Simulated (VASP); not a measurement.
# AlC62 (a cell with a defect) in VASP: a series of runs, part 2 of 2

VASP 6.6.1. The steps go on from the part before.

## 3. Single point, HSE06, collinear spin

Contents of POSCAR:

```
AlC62
1.0
    7.1076060000      0.0000000000      0.0000000000
    0.0000000000      7.1076060000      0.0000000000
    0.0000000000      0.0000000000      7.1076060000
C Al
62 1
Direct
    0.0005205573     -0.0000569408     -0.0013031654
   -0.0017735911      0.2485752043      0.2467024337
    0.2491531674     -0.0023516190      0.2467033000
    0.2519329182      0.2513539451     -0.0033837124
    0.1258240861      0.1252451080      0.1218638916
    0.1221651304      0.3731640143      0.3701594927
    0.3737408807      0.1215903396      0.3701585326
    0.3751253807      0.3745463217      0.1235013135
   -0.0006401234     -0.0012166849      0.4989778505
    0.0025988802      0.2513552300      0.7472840937
    0.2519330225      0.0020214402      0.7472850639
    0.2439795906      0.2434041631      0.4846898751
    0.1281172730      0.1275407308      0.6207277265
    0.1281127376      0.3779134122      0.8711029562
    0.3784918650      0.1275371268      0.8711015374
   -0.0006401211      0.4996619169     -0.0001423169
   -0.0025290051      0.7484209304      0.2502169086
    0.2457613739      0.5005115660      0.2465589708
    0.2491542136      0.7519366994      0.0009923492
    0.1223074361      0.6250899798      0.1226160164
    0.1223084534      0.8760213388      0.3735484700
    0.3602968885      0.6302662580      0.3683725811
    0.3745852320      0.8748839656      0.1237568175
   -0.0008979498      0.4991232882      0.4995170775
   -0.0017762844      0.7519388601      0.7500621866
    0.2439745678      0.5139540040      0.7552398288
    0.2457631616      0.7520810191      0.4981294232
    0.1221627062      0.6284855151      0.6254763431
    0.1258237129      0.8767745388      0.8733927835
    0.3737419315      0.6284839497      0.8770516632
    0.3751247502      0.8751385170      0.6240947768
    0.5002393398     -0.0012164455     -0.0001428986
    0.5010907591      0.2451839001      0.2465579621
    0.7490004502     -0.0031077510      0.2502156291
    0.7525154185      0.2485760998      0.0009906974
    0.6256695336      0.1217296571      0.1226165596
    0.6308369560      0.3597222503      0.3683764032
    0.8765979498      0.1217323115      0.3735476196
    0.8754609273      0.3740083946      0.1237565299
    0.4997000812     -0.0014719867      0.4995182858
    0.5145299942      0.2434020628      0.7552351447
    0.7525164565     -0.0023528880      0.7500629044
    0.7526559447      0.2451869052      0.4981278997
    0.6290630764      0.1215879834      0.6254779290
    0.6290604546      0.3731636919      0.8770517263
    0.8773543724      0.1252450582      0.8733925800
    0.8757132742      0.3745472919      0.6240930322
    0.4997009570      0.4991232924      0.0001121377
    0.4963346067      0.7461318182      0.2525075585
    0.7467049438      0.4957565011      0.2525097808
    0.7490013212      0.7484229847      0.0017472524
    0.6228935194      0.6223162651      0.1269928050
    0.6228929697      0.8716459396      0.3763233486
    0.8722212054      0.6223157139      0.3763235526
    0.8743030493      0.8737250855      0.1249150120
    0.5010906742      0.7520837822      0.7534595567
    0.7526584451      0.5005135460      0.7534583258
    0.7467086006      0.7461334831      0.5028835242
    0.6308404933      0.6302667021      0.6389236144
    0.6256687384      0.8760239758      0.8769113667
    0.8766019037      0.6250901583      0.8769099193
    0.8754607793      0.8748840099      0.6246316016
    0.4374148465      0.4368459693      0.5618037822
```

Contents of INCAR.step1:

```
SYSTEM = AlC62
PREC     = Accurate       ! precision mode
ENCUT    = 520            ! plane-wave cutoff, eV
EDIFF    = 1E-5           ! SCF threshold, eV
ISMEAR   = -1             ! smearing method
SIGMA    = 0.01           ! smearing width, eV
LREAL    = Auto         
LASPH    = .True.         ! aspherical terms in the spheres
NELM     = 150            ! most SCF steps
ALGO     = Normal         ! electronic algorithm
ISIF     = 2              ! what is computed and relaxed
LWAVE    = .True.         ! write WAVECAR
ISPIN    = 2              ! spin polarisation
MAGMOM   = 0 0.01 0.01 0 0 0.01 0.01 0 0.02 0 0 0.12 0 0 0 0.02 0 0.01 0.01 0.01 0.01 0.12 0.02 0 0.01 0.12 0.01 0.01 0 0.01 0 0.02 0.01 0 0.01 0.01 0.12 0.01 0.02 0 0.12 0.01 0.01 0.01 0.01 0 0 0 0 0 0 0 0 0 0 0.01 0.01 0 0.12 0.01 0.01 0.02 0.05 ! initial moments
LORBIT   = 11             ! projections on sites
NUPDOWN  = 2.0            ! fixed moment
NBANDS   = 166            ! bands
GGA      = PE             ! functional
NELECT   = 252.0        
LUSENCCL = .False.
```

Contents of INCAR.step2:

```
SYSTEM = AlC62
PREC     = Accurate       ! precision mode
ENCUT    = 520            ! plane-wave cutoff, eV
EDIFF    = 1E-7           ! SCF threshold, eV
ISMEAR   = -1             ! smearing method
SIGMA    = 0.01           ! smearing width, eV
LREAL    = Auto         
LASPH    = .True.         ! aspherical terms in the spheres
NELM     = 150            ! most SCF steps
ALGO     = Normal         ! electronic algorithm
ISIF     = 2              ! what is computed and relaxed
LWAVE    = .False.        ! write WAVECAR
LCHARG   = .True.         ! write CHGCAR
ISPIN    = 2              ! spin polarisation
MAGMOM   = 0 0.01 0.01 0 0 0.01 0.01 0 0.02 0 0 0.12 0 0 0 0.02 0 0.01 0.01 0.01 0.01 0.12 0.02 0 0.01 0.12 0.01 0.01 0 0.01 0 0.02 0.01 0 0.01 0.01 0.12 0.01 0.02 0 0.12 0.01 0.01 0.01 0.01 0 0 0 0 0 0 0 0 0 0 0.01 0.01 0 0.12 0.01 0.01 0.02 0.05 ! initial moments
LORBIT   = 11             ! projections on sites
NUPDOWN  = 2.0            ! fixed moment
GGA      = PE             ! functional
LHFCALC  = .True.         ! exact exchange
HFSCREEN = 0.2079         ! screening, 1/A
PRECFOCK = Fast         
LELF     = .True.         ! ELF
LVHAR    = .True.       
NBANDS   = 166            ! bands
ISTART   = 1            
NELECT   = 252.0        
LUSENCCL = .False.
```

Contents of KPOINTS:

```
Automatic mesh
0
Gamma
  1 1 1
  0 0 0
```

Potentials or basis: VASP PAW PBE potentials, release 64 (C, Al).

Command:

```
$ cat potpaw_PBE.64/C/POTCAR potpaw_PBE.64/Al/POTCAR > POTCAR
$ cp INCAR.step1 INCAR
$ mpirun -np 1 vasp_gam > vasp.out
$ cp INCAR.step2 INCAR
$ mpirun -np 1 vasp_gam > vasp.out
```

OUTCAR:

```text
SYSTEM = AlC62
   PREC = Accurate
   ENCUT = 520
   EDIFF = 1E-7
   ISMEAR = -1
   LREAL = Auto
   LASPH = .True.
   NELM = 150
   ISIF = 2
   ISPIN = 2
   LORBIT = 11
   NUPDOWN = 2.0
   GGA = PE
   LHFCALC = .True.
   HFSCREEN = 0.2079
   PRECFOCK = Fast
   ISTART = 1
   NELECT = 252.0

 ion  position               nearest neighbor table
   1  0.001  1.000  0.999-  46 1.53   5 1.53  29 1.53  55 1.55
   2  0.998  0.249  0.247-  39 1.52   6 1.53  38 1.54   5 1.54
   3  0.249  0.998  0.247-  23 1.52   7 1.53  21 1.54   5 1.54
   4  0.252  0.251  0.997-   8 1.53  15 1.54  14 1.54   5 1.55
   5  0.126  0.125  0.122-   1 1.53   3 1.54   2 1.54   4 1.55
   6  0.122  0.373  0.370-  12 1.50   2 1.53  18 1.54  24 1.55  63 2.66
   7  0.374  0.122  0.370-  12 1.50   3 1.53  33 1.54  40 1.55  63 2.66
   8  0.375  0.375  0.124-  48 1.53   4 1.53  33 1.55  18 1.55
   9  0.999  0.999  0.499-  21 1.52  38 1.52  62 1.53  13 1.56
  10  0.003  0.251  0.747-  47 1.53  13 1.54  14 1.54  46 1.55
  11  0.252  0.002  0.747-  31 1.53  15 1.54  13 1.54  29 1.55
  12  0.244  0.243  0.485-   6 1.50   7 1.50  13 1.51  63 2.02
  13  0.128  0.128  0.621-  12 1.51  10 1.54  11 1.54   9 1.56
  14  0.128  0.378  0.871-  26 1.51  10 1.54   4 1.54  16 1.56
[... 664 lines left out ...]
  energy-cutoff  :      520.00
  volume of cell :      359.06
      direct lattice vectors                 reciprocal lattice vectors
     7.107606000  0.000000000  0.000000000     0.140694349  0.000000000  0.000000000
     0.000000000  7.107606000  0.000000000     0.000000000  0.140694349  0.000000000
     0.000000000  0.000000000  7.107606000     0.000000000  0.000000000  0.140694349

 POSITION                                       TOTAL-FORCE (eV/Angst)
 -----------------------------------------------------------------------------------
      0.00370      7.10720      7.09834        -0.014148     -0.004085      0.014148
      7.09500      1.76677      1.75346        -0.002434     -0.004733      0.000233
      1.77088      7.09089      1.75347        -0.004874     -0.005882     -0.000134
      1.79064      1.78652      7.08356         0.000144     -0.003139     -0.005372
      0.89431      0.89019      0.86616        -0.000980     -0.000708     -0.000951
      0.86830      2.65230      2.63095        -0.004944      0.009439      0.003406
[... 55 lines left out ...]
      6.22243      6.21833      4.43964         0.000936      0.001067     -0.011164
      3.10897      3.10493      3.99308        -0.000378     -0.000740      0.000378
 -----------------------------------------------------------------------------------
    total drift:                               -0.001249      0.084218     -0.000585

  FREE ENERGIE OF THE ION-ELECTRON SYSTEM (eV)
  ---------------------------------------------------
  free  energy   TOTEN  =      -635.7862690545 eV

  energy  without entropy=     -635.7862690545  energy(sigma->0) =     -635.78626905

 total charge

# of ion       s       p       d       tot
------------------------------------------
    1        0.833   1.769   0.000   2.602
    2        0.836   1.778   0.000   2.614
    3        0.836   1.778   0.000   2.614
    4        0.831   1.762   0.000   2.593
    5        0.832   1.764   0.000   2.596
    6        0.834   1.775   0.000   2.609
[... 55 lines left out ...]
   62        0.839   1.774   0.000   2.613
   63        0.462   0.573   0.000   1.036
--------------------------------------------------
tot         52.197 110.416   0.000 162.613

 magnetization (x)

# of ion       s       p       d       tot
------------------------------------------
    1        0.000   0.005   0.000   0.005
    2        0.001   0.016   0.000   0.017
    3        0.001   0.016   0.000   0.017
    4        0.000   0.005   0.000   0.005
    5       -0.000   0.002   0.000   0.002
    6       -0.000   0.007   0.000   0.007
[... 55 lines left out ...]
   62        0.002   0.019   0.000   0.021
   63       -0.015  -0.023   0.000  -0.038
--------------------------------------------------
tot          0.086   1.295   0.000   1.381
```

OSZICAR.step1:

```text
N       E                     dE             d eps       ncg     rms          rms(c)
DAV:   1     0.192179814619E+04    0.19218E+04   -0.15495E+05   664   0.158E+03
DAV:   2    -0.383712233889E+03   -0.23055E+04   -0.21575E+04   892   0.357E+02
DAV:   3    -0.564206690543E+03   -0.18049E+03   -0.17790E+03   808   0.956E+01
DAV:   4    -0.568503363704E+03   -0.42967E+01   -0.42778E+01   800   0.163E+01
DAV:   5    -0.568592076073E+03   -0.88712E-01   -0.88529E-01   824   0.225E+00    0.326E+01
DAV:   6    -0.550341681150E+03    0.18250E+02   -0.17562E+01   760   0.101E+01    0.191E+01
DAV:   7    -0.544982345445E+03    0.53593E+01   -0.15527E+01   776   0.910E+00    0.573E+00
DAV:   8    -0.544998722511E+03   -0.16377E-01   -0.59841E-01   792   0.207E+00    0.241E+00
DAV:   9    -0.545014769368E+03   -0.16047E-01   -0.11218E-01   760   0.959E-01    0.886E-01
DAV:  10    -0.545017423497E+03   -0.26541E-02   -0.15556E-02   784   0.418E-01    0.282E-01
DAV:  11    -0.545017752455E+03   -0.32896E-03   -0.34294E-03   792   0.156E-01    0.108E-01
DAV:  12    -0.545017867797E+03   -0.11534E-03   -0.37910E-04   792   0.547E-02    0.471E-02
DAV:  13    -0.545017911519E+03   -0.43722E-04   -0.43441E-05   728   0.187E-02    0.253E-02
DAV:  14    -0.545017938798E+03   -0.27280E-04   -0.17147E-05   496   0.124E-02    0.924E-03
DAV:  15    -0.545017943399E+03   -0.46013E-05   -0.54664E-06   416   0.740E-03
   1 F= -.54501794E+03 E0= -.54501794E+03  d E =-.187088E-11  mag=     2.0000
```

Wall time 15 min (1 × NVIDIA H100 80GB with 1 thread of AMD EPYC 7R13 (Zen 3), shared host); peak memory 1.4 GiB.

What came out:

| Property | Result |
| --- | --- |
| Free energy | -635.7863 eV |
| Largest force | 0.035 eV/Å |
| Net moment | 2.00 μB per cell |
| Site moments | C +0.01, +0.02, +0.00, +0.16, -0.00 (each value once); Al -0.04 μB |
| Valence electrons inside the program's atomic spheres | C 2.60, 2.61, 2.59, 2.64, 2.58 (each value once); Al 1.04 |

Forces on the atoms (eV/Å):
```
C   -0.014 -0.004  0.014
C   -0.002 -0.005  0.000
C   -0.005 -0.006  0.000
C    0.000 -0.003 -0.005
C   -0.001 -0.001 -0.001
C   -0.005  0.009  0.003
C    0.011 -0.006  0.005
C    0.004  0.005  0.006
C    0.003  0.014  0.015
C    0.005 -0.003  0.000
C   -0.003  0.001  0.003
C    0.017  0.023  0.020
C    0.000 -0.004  0.004
C    0.001 -0.003 -0.001
C   -0.004 -0.004  0.000
C    0.006 -0.006 -0.006
C   -0.001 -0.009  0.005
C    0.003 -0.011 -0.003
C   -0.007  0.002  0.001
C    0.000 -0.006  0.002
C    0.000  0.000  0.002
C    0.017 -0.017  0.011
C    0.011  0.001 -0.001
C    0.017  0.009  0.003
C   -0.001  0.002  0.007
C    0.021 -0.018 -0.021
C    0.005 -0.001  0.007
C   -0.005 -0.006 -0.012
C    0.001 -0.001 -0.001
C    0.012 -0.006  0.005
C    0.005 -0.007 -0.005
C   -0.015  0.014 -0.003
C   -0.010  0.004 -0.003
C   -0.007 -0.007  0.007
C    0.000 -0.005  0.002
C    0.000 -0.002  0.002
C   -0.012  0.015  0.012
C   -0.002 -0.002  0.000
C    0.001  0.010 -0.001
C   -0.001  0.021  0.001
C   -0.020  0.023 -0.017
C    0.000 -0.006  0.005
C    0.003  0.004  0.010
C   -0.005 -0.006 -0.011
C   -0.003  0.009  0.005
C    0.001 -0.001  0.001
C   -0.006  0.005 -0.004
C   -0.003  0.009 -0.017
C    0.000  0.001  0.001
C   -0.001 -0.003  0.001
C   -0.005 -0.009  0.001
C    0.003  0.002 -0.003
C    0.001  0.004 -0.001
C    0.003  0.002 -0.003
C    0.004  0.009 -0.004
C   -0.007 -0.001 -0.005
C    0.003 -0.011 -0.003
C   -0.001  0.001  0.000
C   -0.011 -0.017 -0.017
C   -0.002  0.000  0.000
C   -0.002 -0.006  0.000
C    0.001  0.001 -0.011
Al   0.000 -0.001  0.000
```

Caveat: the k points lie up to 0.88 Å⁻¹ apart, too coarse for converged energies, forces and pressures; the cell carries a net charge on a neutralising background, which shifts energy and pressure; the PAW data sets were made with another functional, which shifts forces and pressure a little; the total moment is fixed, so each spin has its own Fermi level and the state may be an excited one.
